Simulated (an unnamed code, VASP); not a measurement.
# TeWSe: VASP beside the unnamed code

The input INCAR:

```
  PREC = Accurate
  ENCUT = 520
  EDIFF = 1E-7
  ISMEAR = 0
  SIGMA = 0.04
  LREAL = False
  LASPH = True
  NELM = 100
  ALGO = Normal
  ISIF = 2
  LWAVE = False
  LCHARG = False
  LDIPOL = True
  IDIPOL = 3
  DIPOL = 0.5 0.5 0.633
  GGA = PS
  IVDW = 13
  NBANDS = 20
```

KPOINTS

```
regular mesh
0
Gamma
  12 12 1
```

Contents of POSCAR:

```
TeWSe
1.0
    3.4112733953      0.0000000000      0.0000000000
   -1.7056366976      2.9542494195      0.0000000000
    0.0000000000      0.0000000000     25.3200000000
Se W Te
1 1 1
Direct
    0.0000000000      0.0000000000      0.5661144735
    0.3333333333      0.6666666667      0.6294353862
    0.0000000000      0.0000000000      0.7025743165
```

Input for the unnamed code:

```yaml
crystal:
  lattice:
    - [3.4112733953, 0.0, 0.0]
    - [-1.7056366976, 2.9542494195, 0.0]
    - [0.0, 0.0, 25.32]
  atoms:
    - { symbol: Se, position: [0.0, 0.0, 0.5661144735] }
    - { symbol: W, position: [0.3333333333, 0.6666666667, 0.6294353862] }
    - { symbol: Te, position: [0.0, 0.0, 0.7025743165] }
basis:
  ecutwfc: 420
kpoints:
  mp_grid: { grid: [12, 12, 1] }
hamiltonian:
  xc: pbesol
  dispersion: d4
  pseudopotentials: { kind: paw, paw: { folder: soft_1 } }
scf:
  occupations: { method: gaussian, width: 0.04 }
  n_extra_bands: 7
  max_iter: 160
output:
  forces: true
  eigenvalues: true
  write_density: true
  write_potential: true
  elf: true
  volumetric_format: npy
efield:
  axis: 3
  dipole_correction: true
```

Alike in both runs: task single point; functional PBEsol; dispersion D4; k mesh 12 × 12 × 1; occupations gaussian, width 0.04 eV; no spin polarisation.

|  | VASP | unnamed code |
| --- | --- | --- |
| version | VASP 6.6.1 | unnamed code |
| potentials or method | VASP PAW PBE potentials, release 64 (Se, W_sv, Te) | scalar-relativistic, plane waves, PAW |
| plane-wave cutoff (eV) | 520 | 420 |
| valence electrons in the cell | 26 | 46 |

The unnamed code gave:

| Property | Result |
| --- | --- |
| gap on the k mesh at the Fermi level (eV) | 1.38 |
| least direct gap on the mesh (eV) | 1.38 |
| rms of the force components (eV/Å) | 0.011 |

Which values does VASP return?

gap on the k mesh at the Fermi level (eV): 1.37; least direct gap on the mesh (eV): 1.37; rms of the force components (eV/Å): 0.031.

Atom by atom the forces differ by 0.021 eV/Å (rms over components). The two sets of potentials don't hold the same shells in valence. The unnamed code warned: «pseudo_functional_mismatch».

Caveats: the PAW data sets were made with another functional, which shifts forces and pressure a little (VASP); spin-orbit coupling is left out, which moves the levels of the heavy elements.

Cost of the runs:

|  | VASP | unnamed code |
| --- | --- | --- |
| wall time | not given | 7.6 s |
| run on | 1 core | 2 threads |
| processor | AMD EPYC 7R43 (Zen 3) | Intel Xeon 6975P-C (Granite Rapids) |
| launch command | `mpirun -np 1 vasp_std > vasp.out` | `dft run input.yaml --threads 2 --pin off --max-ram 5120MiB --backend cpu --events-out ev --progress --plain --runs-dir out` |

Each run was timed once on a host shared with other jobs, which can slow it. A run may also have computed things that aren't shown. The unnamed code was a development build. These times show the scale of the cost.
